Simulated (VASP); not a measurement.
OSZICAR of a VASP run on CsI (CsCl type):

OSZICAR:
```
       N       E                     dE             d eps       ncg     rms          rms(c)
DAV:   1     0.360483628971E+02    0.36048E+02   -0.56247E+03   480   0.931E+02
DAV:   2    -0.502615266572E+02   -0.86310E+02   -0.81982E+02   732   0.160E+02
DAV:   3    -0.562270355429E+02   -0.59655E+01   -0.59526E+01   608   0.491E+01
DAV:   4    -0.562955303251E+02   -0.68495E-01   -0.68480E-01   556   0.666E+00
DAV:   5    -0.562964164307E+02   -0.88611E-03   -0.88603E-03   620   0.781E-01    0.207E+00
DAV:   6    -0.537783835628E+02    0.25180E+01   -0.42438E-01   508   0.545E+00    0.202E+00
DAV:   7    -0.526029753919E+02    0.11754E+01   -0.43495E-01   496   0.474E+00    0.723E-01
DAV:   8    -0.530846468136E+02   -0.48167E+00   -0.27745E-01   480   0.545E+00    0.382E-01
DAV:   9    -0.529914771953E+02    0.93170E-01   -0.20214E-01   480   0.421E+00    0.274E-01
DAV:  10    -0.530079025473E+02   -0.16425E-01   -0.19692E-01   480   0.449E+00    0.324E-01
DAV:  11    -0.530713794827E+02   -0.63477E-01   -0.20652E-02   520   0.163E+00    0.154E-01
DAV:  12    -0.531183069957E+02   -0.46928E-01   -0.51274E-02   480   0.280E+00    0.128E-01
DAV:  13    -0.531178209797E+02    0.48602E-03   -0.79434E-04   596   0.291E-01    0.793E-02
DAV:  14    -0.531214874618E+02   -0.36665E-02   -0.65780E-03   488   0.856E-01    0.331E-02
DAV:  15    -0.531218090735E+02   -0.32161E-03   -0.23799E-04   568   0.161E-01    0.121E-02
DAV:  16    -0.531223393458E+02   -0.53027E-03   -0.19039E-04   496   0.167E-01    0.878E-03
DAV:  17    -0.531224476504E+02   -0.10830E-03   -0.56646E-05   528   0.829E-02    0.497E-03
DAV:  18    -0.531224696176E+02   -0.21967E-04   -0.99996E-06   540   0.353E-02    0.258E-03
DAV:  19    -0.531224701777E+02   -0.56018E-06   -0.52101E-07   580   0.755E-03    0.172E-03
DAV:  20    -0.531224700344E+02    0.14339E-06   -0.10962E-07   412   0.312E-03    0.943E-04
DAV:  21    -0.531224701062E+02   -0.71805E-07   -0.47101E-07   516   0.606E-03
   1 F= -.53122470E+02 E0= -.53122470E+02  d E =0.000000E+00
       N       E                     dE             ncg
       N       E                     dE             ncg
       N       E                     dE             ncg
```

**Question.** Which electronic solver shows in the log?

**Answer.** It is blocked Davidson (ALGO = Normal, or the opening steps of other solvers). The INCAR had ALGO = Normal.

**Question.** Can the final energy be trusted as converged?

**Answer.** The calculation finished and met its thresholds. It stopped with EDIFF = 1E-7, NELM = 100 (r2SCAN meta-GGA, plane waves, VASP's PBE PAW potentials (set 64)).

The compound is CsI in the CsCl type structure. It was relaxed first.
